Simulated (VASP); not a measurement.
# Mg2P2O7 in VASP: further runs, part 2 of 2

VASP 6.6.1. Earlier steps stand in the parts before.

## 3. Single point, PBE

Contents of INCAR:

```
SYSTEM = Mg2P2O7
  PREC = Accurate
  ENCUT = 520
  EDIFF = 1E-6
  ISMEAR = 0
  SIGMA = 0.1
  LREAL = .False.
  LASPH = .True.
  NELM = 100
  ALGO = Normal
  ISIF = 2
  LWAVE = .False.
  LCHARG = .True.
  GGA = PE
  LELF = .True.
  LVHAR = .True.
  NBANDS = 39
```

Contents of KPOINTS:

```
Automatic mesh
0
Gamma
  3 3 1
  0 0 0
```

Contents of POSCAR:

```
Mg2P2O7
1.0
   -4.7025160000      0.0000000000      0.0000000000
   -0.8759530000      5.3078160000      0.0000000000
    0.0000000000      0.0000000000    -19.5031651700
O Mg P
7 2 2
Direct
    0.9352478232      0.0229397553      0.5951752482
    0.6106723701      0.0954268196      0.4920196843
    0.2765455162      0.3461992654      0.6208122663
    0.0205427697      0.2456950279      0.4078766754
    0.6698890741      0.6336046690      0.5474244861
    0.0498378923      0.7796828300      0.4816174753
    0.5223531488      0.5586440826      0.3933748242
    0.3949057748      0.4481236727      0.5275160765
    0.3407332635      0.9266140725      0.4517330440
    0.8138448975      0.8805887393      0.5363914051
    0.8957232839      0.5058820803      0.3837140333
```

Potentials or basis: VASP PAW PBE potentials, release 64 (O, Mg, P).

Command:

```console
$ cat potpaw_PBE.64/O/POTCAR potpaw_PBE.64/Mg/POTCAR potpaw_PBE.64/P/POTCAR > POTCAR
$ mpirun -np 1 vasp_std > vasp.out
```

OUTCAR:

```text
SYSTEM = Mg2P2O7
   PREC = Accurate
   ENCUT = 520
   EDIFF = 1E-6
   ISMEAR = 0
   LREAL = .False.
   LASPH = .True.
   NELM = 100
   ISIF = 2
   GGA = PE

 ion  position               nearest neighbor table
   1  0.935  0.023  0.595-  10 1.54
   2  0.611  0.095  0.492-  10 1.62   9 1.85   8 2.12
   3  0.277  0.346  0.621-   8 2.01
   4  0.021  0.246  0.408-  11 1.50   9 2.26
   5  0.670  0.634  0.547-  10 1.60   8 1.80   9 2.75
   6  0.050  0.780  0.482-  10 1.57   9 1.79   8 2.38
   7  0.522  0.559  0.393-  11 1.74   9 2.32   8 2.77
   8  0.395  0.448  0.528-   5 1.80   3 2.01   2 2.12   6 2.38   7 2.77   9 2.94   9 3.22  10 3.29
                            10 3.29
   9  0.341  0.927  0.452-   6 1.79   2 1.85   4 2.26   7 2.32  10 2.75   5 2.75   8 2.94  10 3.02
                             8 3.22
  10  0.814  0.881  0.536-   1 1.54   6 1.57   5 1.60   2 1.62   9 2.75   9 3.02   8 3.29   8 3.29

  11  0.896  0.506  0.384-   4 1.50   7 1.74

  LATTYP: Found a simple monoclinic cell.
 ALAT       =     4.7025160000
 B/A-ratio  =     4.1473894337
 C/A-ratio  =     1.1439854868
 COS(beta)  =    -0.1628283446

  Lattice vectors:

 A1 = (  -4.7025160000,   0.0000000000,   0.0000000000)
 A2 = (   0.0000000000,   0.0000000000, -19.5031651700)
 A3 = (   0.8759530000,  -5.3078160000,   0.0000000000)

Analysis of symmetry for initial positions (statically):
=====================================================================
 Subroutine PRICEL returns:
 Original cell was already a primitive cell.

 Routine SETGRP: Setting up the symmetry group for a
 simple monoclinic supercell.

 Subroutine GETGRP returns: Found  1 space group operations
 (whereof  1 operations were pure point group operations)
 out of a pool of  4 trial point group operations.

The static configuration has the point symmetry C_1 .

Analysis of symmetry for dynamics (positions and initial velocities):
=====================================================================
 Subroutine PRICEL returns:
 Original cell was already a primitive cell.

 Routine SETGRP: Setting up the symmetry group for a
 simple monoclinic supercell.

 Subroutine GETGRP returns: Found  1 space group operations
 (whereof  1 operations were pure point group operations)
 out of a pool of  4 trial point group operations.

The dynamic configuration has the point symmetry C_1 .

 Subroutine INISYM returns: Found  1 space group operations
 (whereof  1 operations are pure point group operations),
 and found     1 'primitive' translations

----------------------------------------------------------------------------------------

                                     Primitive cell

  volume of cell :     486.8008

  direct lattice vectors                    reciprocal lattice vectors
    -4.702516000  0.000000000  0.000000000    -0.212652121 -0.035094145  0.000000000
    -0.875953000  5.307816000  0.000000000     0.000000000  0.188401407  0.000000000
     0.000000000  0.000000000-19.503165170     0.000000000  0.000000000 -0.051273729

  length of vectors
     4.702516000  5.379610055 19.503165170     0.215528475  0.188401407  0.051273729

[... 58 lines left out ...]
  0.333333  0.333333  0.000000      2.000000
 -0.333333  0.333333  0.000000      2.000000
   k-points           NKPTS =      5   k-points in BZ     NKDIM =      5   number of bands    NBANDS=     39
   number of dos      NEDOS =    301   number of ions     NIONS =     11
   total plane-waves  NPLWV = 216000
   dimension x,y,z NGX =    36 NGY =   40 NGZ =  150
   dimension x,y,z NGXF=    72 NGYF=   80 NGZF=  300
   ions per type =               7   2   2
   NGX,Y,Z   is equivalent  to a cutoff of  12.73, 12.36, 12.79 a.u.
   NGXF,Y,Z  is equivalent  to a cutoff of  25.45, 24.72, 25.57 a.u.
 SYSTEM =  Mg2P2O7
   PREC   = accura    normal or accurate (medium, high low for compatibility)
   ISTART =      0    job   : 0-new  1-cont  2-samecut
   ICHARG =      2    charge: 1-file 2-atom 10-const
   ISPIN  =      1    spin polarized calculation?
   LNONCOLLINEAR =      F non collinear calculations
   LSORBIT =      F    spin-orbit coupling
   LASPH  =      T    aspherical Exc in radial PAW
   ENCUT  =  520.0 eV  38.22 Ry    6.18 a.u.   8.74 10.00 36.26*2*pi/ulx,y,z
   NELM   =    100;   NELMIN=  2; NELMDL= -5     # of ELM steps
   EDIFF  = 0.1E-05   stopping-criterion for ELM
   LREAL  =      F    real-space projection
   EDIFFG = 0.1E-04   stopping-criterion for IOM
   NSW    =      0    number of steps for IOM
   IBRION =     -1    ionic relax: 0-MD 1-quasi-New 2-CG
   NFREE  =      0    steps in history (QN), initial steepest desc. (CG)
   ISIF   =      2    stress and relaxation
   ISYM   =      2    0-nonsym 1-usesym 2-fastsym
   POTIM  = 0.5000    time-step for ionic-motion
   TEBEG  =    0.0;   TEEND  =   0.0 temperature during run
   PSTRESS=    0.0 pullay stress
   NELECT =      56.0000    total number of electrons
   NUPDOWN=      -1.0000    fix difference up-down
   EMIN   =  10.00;   EMAX   =-10.00  energy-range for DOS
   EFERMI =   0.00;   METHOD = LEGACY
   ISMEAR =     0;   SIGMA  =   0.10  broadening in eV -4-tet -1-fermi 0-gaus
   EFERMI_NEDOS =   21; number of points for ismear=-14 and -15
   IALGO  =     38    algorithm
   IMIX   =      4    mixing-type and parameters
     AMIX     =   0.40;   BMIX     =  1.00
     AMIX_MAG =   1.60;   BMIX_MAG =  1.00
  volume/ion in A,a.u.               =      44.25       298.64
  Fermi-wavevector in a.u.,A,eV,Ry     =   0.796197  1.504594  8.625132  0.633929
  Thomas-Fermi vector in A             =   1.902673
   LORBIT       =      0    0 simple, 1 ext, 2 COOP (PROOUT), +10 PAW based schemes
   GGA     = PE    functional components
   LHFCALC =     F    Hartree Fock is set to
   AEXX    =    0.0000 exact exchange contribution
   IVDW    =     0    specifies the selected vdW correction
   LEPSILON=     F    determine dielectric tensor
   LRPA    =     F    only Hartree local field effects (RPA)
 non-spin polarized calculation
 Gauss-broadening in eV      SIGMA  =   0.10
  energy-cutoff  :      520.00
  volume of cell :      486.80
 maximum number of plane-waves:     13124
   NGX = 17   NGY = 19   NGZ = 73

 number of electron      56.0000000 magnetization

 Free energy of the ion-electron system (eV)
  ---------------------------------------------------
  ext. energy  EPLUGINS =         0.00000000
  ---------------------------------------------------
  free energy    TOTEN  =       -64.68860896 eV

  energy without entropy =      -64.59272392  energy(sigma->0) =      -64.64066644

 E-fermi :  -5.0742     XC(G=0):  -3.3758

 val. band max:       -5.0797151636   @ k =   0.3333  -0.0000   0.0000
 cond. band min:      -5.0700504865   @ k =   0.3333   0.3333   0.0000
 fundamental gap:      0.0096646771
 Fermi energy:        -5.0742348237

 k-point     1 :       0.0000    0.0000    0.0000
  band No.  band energies     occupation
      1     -25.5998      2.00000
      2     -24.3309      2.00000
      3     -23.3517      2.00000
      4     -22.9073      2.00000
      5     -22.4499      2.00000
      6     -21.8732      2.00000
[... 199 lines left out ...]
     38       3.4101      0.00000
     39       3.8786      0.00000

------------------------ aborting loop because EDIFF is reached ----------------------------------------

  FORCE on cell =-STRESS in cart. coord.  units (eV):
  Direction    XX          YY          ZZ          XY          YZ          ZX
  --------------------------------------------------------------------------------------
  -------------------------------------------------------------------------------------
  Total       -0.6913439     -6.1679434     -1.0092132     -5.1482293      0.6755981     -1.2143279
  in kB       -2.2753777    -20.3001722     -3.3215612    -16.9440498      2.2235544     -3.9966427
  external PRESSURE =      -8.6323704 kB  Pullay stress =       0.0000000 kB

 VOLUME and BASIS-vectors are now :
 -----------------------------------------------------------------------------
  energy-cutoff  :      520.00
  volume of cell :      486.80
      direct lattice vectors                 reciprocal lattice vectors
    -4.702516000  0.000000000  0.000000000    -0.212652121 -0.035094145  0.000000000
    -0.875953000  5.307816000  0.000000000     0.000000000  0.188401407  0.000000000
     0.000000000  0.000000000-19.503165170     0.000000000  0.000000000 -0.051273729

 POSITION                                       TOTAL-FORCE (eV/Angst)
 -----------------------------------------------------------------------------------
     -4.41811      0.12176    -11.60780         0.448931     -1.109248      0.285569
     -2.95529      0.50651     -9.59594         0.325500     -0.428406     -1.119249
     -1.60371      1.83756    -12.10780         0.269706     -0.160999      0.559752
     -0.31182      1.30410     -7.95489        -0.843325     -0.560408     -0.311490
     -3.70517      3.36306    -10.67651        -2.039493      3.699374     -0.104196
     -0.91733      4.13841     -9.39307         0.313271     -1.980949     -0.921810
     -2.94572      2.96518     -7.67205        -3.714666      0.451732     -0.615374
     -2.24959      2.37856    -10.28823         1.051039     -1.513337     -0.102405
     -2.41397      4.91830     -8.81022        -0.500805      0.489241      2.923140
     -4.59847      4.67400    -10.46133         0.724471      0.433725     -0.630660
     -4.65528      2.68513     -7.48364         3.965371      0.679274      0.036725
 -----------------------------------------------------------------------------------
    total drift:                               -0.000496     -0.002323      0.000232

  FREE ENERGIE OF THE ION-ELECTRON SYSTEM (eV)
  ---------------------------------------------------
  free  energy   TOTEN  =       -64.6886089552 eV

  energy  without entropy=      -64.5927239153  energy(sigma->0) =      -64.64066644
```

It took 2.4 min on 1 thread of Intel Xeon 6975P-C (Granite Rapids), shared host; peak memory 0.49 GiB.

Results:

| Property | Result |
| --- | --- |
| Free energy | -64.6886 eV |
| Largest force | 4.226 eV/Å |
| Band gap on the k mesh | none (metal or under the smearing width) |

Forces on the atoms (eV/Å):
```
O    0.449 -1.109  0.286
O    0.326 -0.428 -1.119
O    0.270 -0.161  0.560
O   -0.843 -0.560 -0.311
O   -2.039  3.699 -0.104
O    0.313 -1.981 -0.922
O   -3.715  0.452 -0.615
Mg   1.051 -1.513 -0.102
Mg  -0.501  0.489  2.923
P    0.724  0.434 -0.631
P    3.965  0.679  0.037
```

Caveat: the k mesh is coarse (spacing up to 0.45 Å⁻¹), so the values aren't converged.

## 4. Single point, PBE

Contents of INCAR:

```
SYSTEM = Mg2P2O7
ALGO     = Normal         ! electronic algorithm
EDIFF    = 1E-6           ! SCF threshold, eV
ENCUT    = 520            ! plane-wave cutoff, eV
GGA      = PE             ! functional
ISIF     = 2              ! what is computed and relaxed
ISMEAR   = 0              ! smearing method
LASPH    = .True.         ! aspherical terms in the spheres
LCHARG   = .False.        ! write CHGCAR
LREAL    = .False.        ! projectors in reciprocal space
LWAVE    = .False.        ! write WAVECAR
NBANDS   = 39             ! bands
NELM     = 100            ! most SCF steps
PREC     = Accurate       ! precision mode
SIGMA    = 0.1            ! smearing width, eV
```

Contents of KPOINTS:

```
k-points
0
Gamma
  3 3 1
  0 0 0
```

Contents of POSCAR:

```
Mg2P2O7
1.0
   -4.7025160000      0.0000000000      0.0000000000
   -0.8759530000      5.3078160000      0.0000000000
    0.0000000000      0.0000000000    -19.5031651700
O Mg P
7 2 2
Direct
    0.9311180836      0.9965663844      0.6009566687
    0.6160438267      0.1272545996      0.5021286588
    0.2468306005      0.3017983291      0.6244187579
    0.0199977150      0.2328006472      0.3920893918
    0.6473801399      0.6758953212      0.5408717548
    0.0696856189      0.7431269283      0.4834211313
    0.5522674841      0.5762424696      0.3792230700
    0.4025539231      0.4360356501      0.5351887798
    0.3595872553      0.9311860095      0.4540814321
    0.8192220887      0.8931221429      0.5353751598
    0.8704619288      0.5139714715      0.3847135121
```

Command:

```console
$ cat potpaw_PBE.64/O/POTCAR potpaw_PBE.64/Mg/POTCAR potpaw_PBE.64/P/POTCAR > POTCAR
$ mpirun -np 1 vasp_std > vasp.out
```

Run time: 2.9 min. Hardware: 1 thread of Intel Xeon 6975P-C (Granite Rapids), shared host; peak memory 0.49 GiB.

Results (log left out):

```
Free energy            : -65.1502 eV
Largest force          : 3.764 eV/Å
Band gap on the k mesh : none (metal or under the smearing width)
```

Forces on the atoms (eV/Å):
```
O   -0.525 -0.544  0.512
O    0.189 -1.307  1.747
O    0.096  0.098  0.971
O    0.175  0.983 -0.647
O    0.841  0.851  0.270
O    0.110  1.240 -1.086
O    2.058  0.903 -0.936
Mg   0.971  0.265 -1.757
Mg   0.473  0.030  1.751
P   -1.299 -0.526 -1.635
P   -3.090 -1.991  0.810
```

Levels at points of the mesh, in eV from the Fermi level:
```tsv
k point	band 24	band 25	band 26	band 27	band 28	band 29	band 30	band 31	band 32	band 33
(0.00, 0.00, 0.00)	-1.46	-1.04	-0.54	-0.40	-0.10	0.02	3.47	3.64	5.27	6.19
```

Caveat: the k mesh is coarse (spacing up to 0.45 Å⁻¹), so the values aren't converged.
